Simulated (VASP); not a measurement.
All values below come from PBE GGA, VASP's PBE PAW potentials (set 64) (plane waves; VASP 6.6.1).

VASP ran on this input.

### POSCAR
```
BaZrS3
1
    7.0424550000     0.0000000000     0.0000000000
    0.0000000000     9.9122810000     0.0000000000
    0.0000000000     0.0000000000     6.9724400000
Ba Zr S
4 4 12
Direct
  0.0430300000   0.2500000000   0.0087500000
  0.9569700000   0.7500000000   0.9912500000
  0.4569700000   0.7500000000   0.5087500000
  0.5430300000   0.2500000000   0.4912500000
  0.0000000000   0.0000000000   0.5000000000
  0.5000000000   0.0000000000   0.0000000000
  0.5000000000   0.5000000000   0.0000000000
  0.0000000000   0.5000000000   0.5000000000
  0.9941600000   0.2500000000   0.5609000000
  0.0058400000   0.7500000000   0.4391000000
  0.5058400000   0.7500000000   0.0609000000
  0.4941600000   0.2500000000   0.9391000000
  0.2132600000   0.9681800000   0.7866200000
  0.7867400000   0.0318200000   0.2133800000
  0.2867400000   0.0318200000   0.2866200000
  0.7132600000   0.9681800000   0.7133800000
  0.7132600000   0.5318200000   0.7133800000
  0.2867400000   0.4681800000   0.2866200000
  0.7867400000   0.4681800000   0.2133800000
  0.2132600000   0.5318200000   0.7866200000
```

**INCAR**
```
ISMEAR  =  0
SIGMA  =  0.01   ! width (eV)
LMAXMIX  =  4   ! l cut-off of mixed one-centre charges
EDIFF  =  1E-6   ! SCF stop (eV)
LREAL  =  Auto   ! projection in real space or not
PREC  =  Accurate
SYSTEM  =  BaZrS3
ENCUT  =  300
LASPH  =  T
LCHARG  =  F
GGA  =  PE   ! PBE
LWAVE  =  F
ALGO  =  Normal   ! blocked Davidson
NELM  =  100   ! most electronic steps
ISIF  =  2   ! forces and stress, cell fixed
```

File KPOINTS:
```
Automatic mesh
0
Gamma
3 3 4
0 0 0
```

POTCAR, in this order: Ba_sv Zr_sv S (PBE.64 set). Program: vasp_std.

What VASP printed:

**OUTCAR**
```
 ion  position               nearest neighbor table
   1  0.043  0.250  0.009-   9 3.14  14 3.16  19 3.16  12 3.21  18 3.37  15 3.37  13 3.41  20 3.41
                             6 4.06   7 4.06   5 4.24   8 4.24
   2  0.957  0.750  0.991-  10 3.14  13 3.16  20 3.16  11 3.21  17 3.37  16 3.37  19 3.41  14 3.41
                             6 4.06   7 4.06   5 4.24   8 4.24
   3  0.457  0.750  0.509-  11 3.14  16 3.16  17 3.16  10 3.21  13 3.37  20 3.37  18 3.41  15 3.41
                             5 4.06   8 4.06   7 4.24   6 4.24
   4  0.543  0.250  0.491-  12 3.14  15 3.16  18 3.16   9 3.21  14 3.37  19 3.37  16 3.41  17 3.41
                             5 4.06   8 4.06   7 4.24   6 4.24
   5  0.000  0.000  0.500-   9 2.51  10 2.51  13 2.52  14 2.52  15 2.53  16 2.53   3 4.06   4 4.06
                             1 4.24   2 4.24
   6  0.500  0.000  0.000-  11 2.51  12 2.51  15 2.52  16 2.52  13 2.53  14 2.53   1 4.06   2 4.06
                             3 4.24   4 4.24
   7  0.500  0.500  0.000-  11 2.51  12 2.51  17 2.52  18 2.52  19 2.53  20 2.53   1 4.06   2 4.06
                             3 4.24   4 4.24
   8  0.000  0.500  0.500-   9 2.51  10 2.51  19 2.52  20 2.52  17 2.53  18 2.53   3 4.06   4 4.06
                             1 4.24   2 4.24
   9  0.994  0.250  0.561-   5 2.51   8 2.51   1 3.14   4 3.21
  10  0.006  0.750  0.439-   5 2.51   8 2.51   2 3.14   3 3.21
  11  0.506  0.750  0.061-   6 2.51   7 2.51   3 3.14   2 3.21
  12  0.494  0.250  0.939-   6 2.51   7 2.51   4 3.14   1 3.21
  13  0.213  0.968  0.787-   5 2.52   6 2.53   2 3.16   3 3.37   1 3.41
  14  0.787  0.032  0.213-   5 2.52   6 2.53   1 3.16   4 3.37   2 3.41
  15  0.287  0.032  0.287-   6 2.52   5 2.53   4 3.16   1 3.37   3 3.41
  16  0.713  0.968  0.713-   6 2.52   5 2.53   3 3.16   2 3.37   4 3.41
  17  0.713  0.532  0.713-   7 2.52   8 2.53   3 3.16   2 3.37   4 3.41
  18  0.287  0.468  0.287-   7 2.52   8 2.53   4 3.16   1 3.37   3 3.41
  19  0.787  0.468  0.213-   8 2.52   7 2.53   1 3.16   4 3.37   2 3.41
  20  0.213  0.532  0.787-   8 2.52   7 2.53   2 3.16   3 3.37   1 3.41
  LATTYP: Found a simple orthorhombic cell.
 ALAT       =     6.9724400000
 B/A-ratio  =     1.0100416784
 C/A-ratio  =     1.4216373321
 Subroutine PRICEL returns:
 Original cell was already a primitive cell.
 Subroutine GETGRP returns: Found  8 space group operations
The static configuration has the point symmetry S_2 .
 The point group associated with its full space group is D_2h.
The dynamic configuration has the point symmetry S_2 .
 Subroutine INISYM returns: Found  8 space group operations
...
```

**OSZICAR**
```
       N       E                     dE             d eps       ncg     rms          rms(c)
DAV:   1     0.995489531915E+03    0.99549E+03   -0.56381E+04  2368   0.999E+02
DAV:   2    -0.368340700451E+02   -0.10323E+04   -0.99345E+03  2920   0.285E+02
DAV:   3    -0.131127764384E+03   -0.94294E+02   -0.93684E+02  2960   0.795E+01
DAV:   4    -0.137977045092E+03   -0.68493E+01   -0.68418E+01  3696   0.194E+01
DAV:   5    -0.138531536302E+03   -0.55449E+00   -0.55445E+00  3376   0.354E+00    0.358E+01
DAV:   6    -0.127376120320E+03    0.11155E+02   -0.33645E+01  2688   0.149E+01    0.173E+01
DAV:   7    -0.127573331645E+03   -0.19721E+00   -0.51103E+00  3400   0.501E+00    0.869E+00
DAV:   8    -0.127593573819E+03   -0.20242E-01   -0.80291E-01  2872   0.267E+00    0.232E+00
DAV:   9    -0.127576068812E+03    0.17505E-01   -0.20965E-01  2712   0.141E+00    0.633E-01
DAV:  10    -0.127574521938E+03    0.15469E-02   -0.14201E-02  2808   0.386E-01    0.329E-01
DAV:  11    -0.127576083698E+03   -0.15618E-02   -0.53971E-03  3048   0.233E-01    0.134E-01
DAV:  12    -0.127576139697E+03   -0.55999E-04   -0.57432E-04  2952   0.751E-02    0.631E-02
DAV:  13    -0.127576178445E+03   -0.38748E-04   -0.73775E-05  2928   0.254E-02    0.102E-02
DAV:  14    -0.127576186194E+03   -0.77494E-05   -0.10910E-05  2488   0.940E-03    0.411E-03
DAV:  15    -0.127576186788E+03   -0.59347E-06   -0.12665E-06  1712   0.318E-03
   1 F= -.12757619E+03 E0= -.12757619E+03  d E =-.133310E-40
```

**OUTCAR**
```
------------------------ aborting loop because EDIFF is reached ----------------------------------------
  FORCE on cell =-STRESS in cart. coord.  units (eV):
  Direction    XX          YY          ZZ          XY          YZ          ZX
  --------------------------------------------------------------------------------------
  Total        9.8018355      9.8292127      9.7204558      0.0000000      0.0000000      0.0000000
  in kB       32.2652859     32.3554054     31.9974037      0.0000000      0.0000000      0.0000000
  external PRESSURE =      32.2060317 kB  Pullay stress =       0.0000000 kB
  volume of cell :      486.72
      direct lattice vectors                 reciprocal lattice vectors
     7.042455000  0.000000000  0.000000000     0.141995937  0.000000000  0.000000000
     0.000000000  9.912281000  0.000000000     0.000000000  0.100884953  0.000000000
     0.000000000  0.000000000  6.972440000     0.000000000  0.000000000  0.143421815
  FREE ENERGIE OF THE ION-ELECTRON SYSTEM (eV)
  ---------------------------------------------------
  free  energy   TOTEN  =      -127.5761867879 eV

  energy  without entropy=     -127.5761867879  energy(sigma->0) =     -127.57618679
```
(Selected blocks of OUTCAR.)

At this cut-off the stress carries a Pulay error, which pulls relaxed volumes low.

The structure comes from a computed database's BaZrS3 entry; how it stands against other phases isn't given here. The cell was not relaxed at this level.
